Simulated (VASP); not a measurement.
The system is GaF.

```
Ga F
1.0
     0.00000    2.57696    2.57696
     2.57696    0.00000    2.57696
     2.57696    2.57696    0.00000
Ga F
1 1
Direct
  0.25000 0.25000 0.25000
  0.00000 0.00000 0.00000
```

The cell was built by a generator and needn't be a form met in nature.

Program: VASP 6.6.1. Alike in all runs: task band structure; potentials or basis VASP PAW PBE potentials, release 64 (Ga_d, F); cell as given; cutoff (eV) 520; smearing fermi-dirac 0.05 eV. Hardware: 1 thread of Intel(R) Xeon(R) Platinum 8488C (Sapphire Rapids), with other jobs on the host.

Problem. Order these runs on this cell by their wall time, lowest first.
A. level PW91; spin off; k mesh 9 × 9 × 9; mesh quality not flagged
B. level PBEsol; spin SOC, no magnetisation; k mesh 7 × 7 × 7; mesh quality not flagged
C. level B3LYP; spin off; k mesh 5 × 5 × 5; grid for exact exchange (PRECFOCK) Fast; exchange at q = 0 truncated; mesh quality coarse

Solution. A (47 s), B (210 s), C (1400 s).

Caveats: some runs use coarse meshes.
